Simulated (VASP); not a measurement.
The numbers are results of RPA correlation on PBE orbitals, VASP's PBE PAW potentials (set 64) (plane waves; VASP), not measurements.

A VASP calculation is set up with these files.

**KPOINTS**
```
kpoints
0
Gamma
8 8 8
```

### POSCAR
```
Li
1
   -1.7679630000     1.7679630000     1.7679630000
    1.7679630000    -1.7679630000     1.7679630000
    1.7679630000     1.7679630000    -1.7679630000
Li
1
Direct
  0.0000000000   0.0000000000   0.0000000000
```

### INCAR
```
SYSTEM = Li
PREC = Normal; ENCUT = 500; LREAL = .False.
LASPH = .True.; NBANDS = 586
ALGO = ACFDT
ISMEAR = -1; SIGMA = 0.1
GGA = PE
LWAVE = .False.; LCHARG = .False.
NOMEGA = 16; ENCUTGW = 300
```

POTCAR, in this order: Li_sv_GW (PBE.64 set). Program: vasp_std. Read from the step before: WAVECAR. No WAVEDER was found, which is acceptable for a metal with these settings.

Output of the run:

**OUTCAR**
```
 ion  position               nearest neighbor table
   1  0.000  0.000  0.000-
  LATTYP: Found a body centered cubic cell.
 ALAT       =     3.5359260000
 Subroutine PRICEL returns:
 Original cell was already a primitive cell.
 Subroutine GETGRP returns: Found 48 space group operations
The static configuration has the point symmetry O_h .
The dynamic configuration has the point symmetry O_h .
 Subroutine INISYM returns: Found 48 space group operations
 Subroutine IBZKPT returns following result:
 Found     29 irreducible k-points:

 Following reciprocal coordinates:
            Coordinates               Weight
  0.000000  0.000000  0.000000      1.000000
  0.125000  0.000000  0.000000     12.000000
  0.250000  0.000000  0.000000     12.000000
  0.375000  0.000000  0.000000     12.000000
  0.500000  0.000000  0.000000      6.000000
  0.125000  0.125000  0.000000     24.000000
  0.250000  0.125000  0.000000     48.000000
  0.375000  0.125000  0.000000     48.000000
  0.250000  0.250000  0.000000     24.000000
  0.375000  0.250000  0.000000     24.000000
...
```

**OSZICAR**
```
energies w=
    0.000    0.031    0.000    0.100    0.000    0.194    0.000    0.336
    0.000    0.567    0.000    0.956    0.000    1.630    0.000    2.820
    0.000    4.967    0.000    8.927    0.000   16.419    0.000   31.000
    0.000   60.346    0.000  122.068    0.000  262.587    0.000  677.431
NQ=   1    0.0000    0.0000    0.0000,
 performed       8395000 updates of chi_q(r,r)
NQ=   2    0.1250    0.0000    0.0000,
 performed      16790000 updates of chi_q(r,r)
NQ=   3    0.2500    0.0000    0.0000,
 performed      25183000 updates of chi_q(r,r)
NQ=   4    0.3750    0.0000    0.0000,
 performed      33577000 updates of chi_q(r,r)
NQ=   5    0.5000    0.0000    0.0000,
 performed      41971000 updates of chi_q(r,r)
NQ=   6    0.1250    0.1250    0.0000,
 performed      50365000 updates of chi_q(r,r)
NQ=   7    0.2500    0.1250    0.0000,
 performed      58759000 updates of chi_q(r,r)
NQ=   8    0.3750    0.1250    0.0000,
 performed      67153000 updates of chi_q(r,r)
NQ=   9    0.2500    0.2500    0.0000,
 performed      75548000 updates of chi_q(r,r)
NQ=  10    0.3750    0.2500    0.0000,
 performed      83943000 updates of chi_q(r,r)
NQ=  11    0.1250    0.1250    0.1250,
 performed      92337000 updates of chi_q(r,r)
NQ=  12    0.2500    0.1250    0.1250,
 performed     100731000 updates of chi_q(r,r)
NQ=  13    0.3750    0.1250    0.1250,
 performed     109126000 updates of chi_q(r,r)
NQ=  14   -0.1250    0.1250    0.1250,
 performed     117519000 updates of chi_q(r,r)
NQ=  15    0.2500    0.2500    0.1250,
 performed     125913000 updates of chi_q(r,r)
NQ=  16   -0.2500    0.2500    0.1250,
 performed     134307000 updates of chi_q(r,r)
NQ=  17   -0.3750    0.3750    0.1250,
 performed     142701000 updates of chi_q(r,r)
NQ=  18   -0.2500    0.3750    0.1250,
 performed     151095000 updates of chi_q(r,r)
NQ=  19    0.5000    0.5000    0.1250,
 performed     159489000 updates of chi_q(r,r)
NQ=  20   -0.3750    0.5000    0.1250,
 performed     167883000 updates of chi_q(r,r)
NQ=  21   -0.3750   -0.3750    0.1250,
 performed     176278000 updates of chi_q(r,r)
NQ=  22    0.2500    0.2500    0.2500,
 performed     184672000 updates of chi_q(r,r)
NQ=  23   -0.2500    0.2500    0.2500,
 performed     193066000 updates of chi_q(r,r)
NQ=  24   -0.3750    0.3750    0.2500,
 performed     201460000 updates of chi_q(r,r)
NQ=  25    0.5000    0.5000    0.2500,
 performed     209854000 updates of chi_q(r,r)
NQ=  26   -0.3750    0.5000    0.2500,
 performed     218249000 updates of chi_q(r,r)
NQ=  27   -0.3750    0.3750    0.3750,
 performed     226643000 updates of chi_q(r,r)
NQ=  28    0.5000    0.5000    0.3750,
 performed     235039000 updates of chi_q(r,r)
NQ=  29    0.5000    0.5000    0.5000,
 performed     243435000 updates of chi_q(r,r)
```

OUTCAR:
```


      cutoff energy     smooth cutoff   RPA   correlation   Hartree contr. to MP2
---------------------------------------------------------------------------------
            300.000           240.000       -2.3678437463       -5.5678840622
            285.714           228.571       -2.3309524446       -5.5266758096
            272.109           217.687       -2.2938115791       -5.4852442302
            259.151           207.321       -2.2566371389       -5.4438361708
            246.811           197.449       -2.2196256282       -5.4026753010
            235.058           188.046       -2.1829552849       -5.3619619795
            223.865           179.092       -2.1468235356       -5.3219165191
            213.204           170.564       -2.1113596351       -5.2826827645
  linear regression
  converged value                           -2.7406506141       -5.9821582399
```
(Selected blocks of OUTCAR.)

The mesh is coarse, so the correlation energy is not converged in k-points.

The compound is Li in the bcc structure. This cell is one point of a volume scan, at 1.04 of the reference volume.
